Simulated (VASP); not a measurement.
Calculation: PBEsol GGA, VASP's PBE PAW potentials (set 64) (plane waves; VASP 6.6.1).

VASP ran on this input.

INCAR:
```
ALGO = Normal
CSHIFT = 0.1
EDIFF = 1E-7
ENCUT = 520
GGA = PS
ISMEAR = 0
LASPH = .TRUE.
LCHARG = .FALSE.
LOPTICS = .TRUE.
LREAL = .FALSE.
LWAVE = .FALSE.
NBANDS = 87
NEDOS = 1001
NELM = 100
PREC = Accurate
SIGMA = 0.01
SYSTEM = SiO2
```

File POSCAR:
```
SiO2
1
    4.9461271313     0.0000000000    -0.0000000000
   -2.4730635656     4.2834718893    -0.0000000000
   -0.0000000000    -0.0000000000     5.4480511947
Si O
3 6
Direct
  1.0000000000   0.4695935773   0.3333330000
  0.5304064227   0.5304064227   0.0000000000
  0.4695935773   0.0000000000   0.6666670000
  0.1444105950   0.7318239025   0.5485007754
  0.2681760975   0.4125866924   0.2151677754
  0.5874133076   0.8555894050   0.8818337754
  0.7318239025   0.1444105950   0.4514992246
  0.4125866924   0.2681760975   0.7848322246
  0.8555894050   0.5874133076   0.1181662246
```

**KPOINTS**
```
Automatic mesh
0
Gamma
7 7 5
0 0 0
```

POTCAR, in this order: Si O (PBE.64 set). Program: vasp_std.

Output of the run:

File OSZICAR:
```
       N       E                     dE             d eps       ncg     rms          rms(c)
DAV:   1     0.206979510810E+03    0.20698E+03   -0.20727E+04  5576   0.510E+02
DAV:   2    -0.724928763147E+02   -0.27947E+03   -0.26733E+03  6613   0.164E+02
DAV:   3    -0.825506500276E+02   -0.10058E+02   -0.99459E+01  6728   0.260E+01
DAV:   4    -0.826138401184E+02   -0.63190E-01   -0.63180E-01  6552   0.217E+00
DAV:   5    -0.826142844721E+02   -0.44435E-03   -0.44435E-03  6515   0.169E-01    0.244E+01
DAV:   6    -0.740808683071E+02    0.85334E+01   -0.77562E+00  6128   0.115E+01    0.124E+01
DAV:   7    -0.740384322651E+02    0.42436E-01   -0.78392E-01  6648   0.224E+00    0.435E+00
DAV:   8    -0.740043391365E+02    0.34093E-01   -0.33181E-02  6384   0.676E-01    0.162E+00
DAV:   9    -0.740070017863E+02   -0.26626E-02   -0.14754E-02  6272   0.399E-01    0.308E-01
DAV:  10    -0.740087605304E+02   -0.17587E-02   -0.11028E-03  6416   0.845E-02    0.564E-02
DAV:  11    -0.740088662148E+02   -0.10568E-03   -0.75408E-05  6538   0.344E-02    0.273E-02
DAV:  12    -0.740088715198E+02   -0.53049E-05   -0.91161E-06  6560   0.816E-03    0.102E-02
DAV:  13    -0.740088732795E+02   -0.17598E-05   -0.23071E-06  6249   0.458E-03    0.307E-03
DAV:  14    -0.740088734443E+02   -0.16480E-06   -0.99233E-08  6224   0.940E-04    0.347E-04
DAV:  15    -0.740088734544E+02   -0.10111E-07   -0.15319E-08  5434   0.366E-04
   1 F= -.74008873E+02 E0= -.74008873E+02  d E =-.816825E-23
 imaginary and real dielectric function
```

### OUTCAR
```
------------------------ aborting loop because EDIFF is reached ----------------------------------------
  FORCE on cell =-STRESS in cart. coord.  units (eV):
  Direction    XX          YY          ZZ          XY          YZ          ZX
  --------------------------------------------------------------------------------------
  Total        0.0818906      0.0818906      0.0027808      0.0000000     -0.0000000      0.0000000
  in kB        1.1366911      1.1366912      0.0385988      0.0000000     -0.0000000      0.0000000
  external PRESSURE =       0.7706604 kB  Pullay stress =       0.0000000 kB
  volume of cell :      115.43
      direct lattice vectors                 reciprocal lattice vectors
     4.946127131  0.000000000  0.000000000     0.202178386  0.116727742  0.000000000
    -2.473063566  4.283471889  0.000000000     0.000000000  0.233455483  0.000000000
     0.000000000  0.000000000  5.448051195     0.000000000  0.000000000  0.183551873
 POSITION                                       TOTAL-FORCE (eV/Angst)
 -----------------------------------------------------------------------------------
     -1.16133      2.01149      1.81602        -0.000560      0.000971      0.000000
      1.31173      2.27198      0.00000        -0.000560     -0.000971      0.000000
      2.32267      0.00000      3.63204         0.001121     -0.000000      0.000000
     -1.09557      3.13475      2.98826         0.003391      0.000076     -0.006178
      0.30608      1.76730      1.17225        -0.001761      0.002898     -0.006178
      0.78949      3.66489      4.80428        -0.001629     -0.002975     -0.006178
      3.26256      0.61858      2.45979        -0.001629      0.002975      0.006178
      1.37749      1.14872      4.27581         0.003391     -0.000076      0.006178
      2.77914      2.51617      0.64378        -0.001761     -0.002898      0.006178
 -----------------------------------------------------------------------------------
    total drift:                               -0.001754     -0.001779      0.000002
  FREE ENERGIE OF THE ION-ELECTRON SYSTEM (eV)
  ---------------------------------------------------
  free  energy   TOTEN  =       -74.0088734544 eV

  energy  without entropy=      -74.0088734544  energy(sigma->0) =      -74.00887345

 plasma frequency squared (from intraband transitions) (eV^2)
  --------------------------------------------------------------------------------------
       0.000       0.000       0.000
       0.000       0.000       0.000
       0.000       0.000       0.000

 plasma frequency squared (from interband transitions, int dw w eps(2)(w)) (eV^2)
  --------------------------------------------------------------------------------------
     373.262       0.000       0.000      -0.000      -0.000      -0.000
       0.000       0.000     373.262       0.000       0.000       0.000
      -0.000       0.000       0.000      -0.000     373.880       0.000
```
(Selected blocks of OUTCAR.)

The structure comes from a computed database's SiO2 entry (P3_221); how it stands against other phases isn't given here. It was relaxed first.
